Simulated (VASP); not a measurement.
```xyz
2
Lattice="1.8518 -3.2074 0.0000 1.8518 3.2074 0.0000 0.0000 0.0000 5.7495" Properties=species:S:1:pos:R:3 pbc="T T T"
Gd     1.8518     1.0691     1.4374
Gd     1.8518    -1.0691     4.3121
```

Level of theory: revPBE GGA, VASP's PBE PAW potentials (set 64) (plane waves; VASP 6.6.1). Settings: 520 eV cut-off, 13×13×7 Γ-centred mesh, tetrahedra with Blöchl corrections, potentials Gd_3.

The 4f electrons are frozen in the core of the lanthanide potential and the run is not spin-polarised, so the 4f levels and the ferromagnetism of Gd, with its exchange splitting of the 5d bands, are missing.

Question: Tabulate the total density of states (states/eV per cell) against energy (eV; zero at the valence-band maximum or, without a gap, the Fermi level), up to the Fermi level.

Answer: 
(E (eV), DOS (states/eV)): (-9.96, 0.00); (-9.59, 0.00); (-9.31, 0.00); (-8.94, 0.00); (-8.56, 0.00); (-8.29, 0.00); (-7.91, 0.00); (-7.54, 0.00); (-7.17, 0.00); (-6.89, 0.00); (-6.52, 0.00); (-6.15, 0.00); (-5.87, 0.00); (-5.50, 0.00); (-5.13, 0.00); (-4.85, 0.00); (-4.48, 0.09); (-4.11, 0.19); (-3.83, 0.25); (-3.45, 0.36); (-3.08, 0.44); (-2.71, 0.58); (-2.43, 0.74); (-2.06, 1.23); (-1.69, 1.69); (-1.41, 1.89); (-1.04, 2.42); (-0.67, 1.80); (-0.39, 2.34); (-0.02, 4.99)
Within 2 eV below the Fermi level the largest weight inside VASP's projection spheres is Gd d, then Gd p.

The compound is Gd in the hcp structure. It was relaxed first.
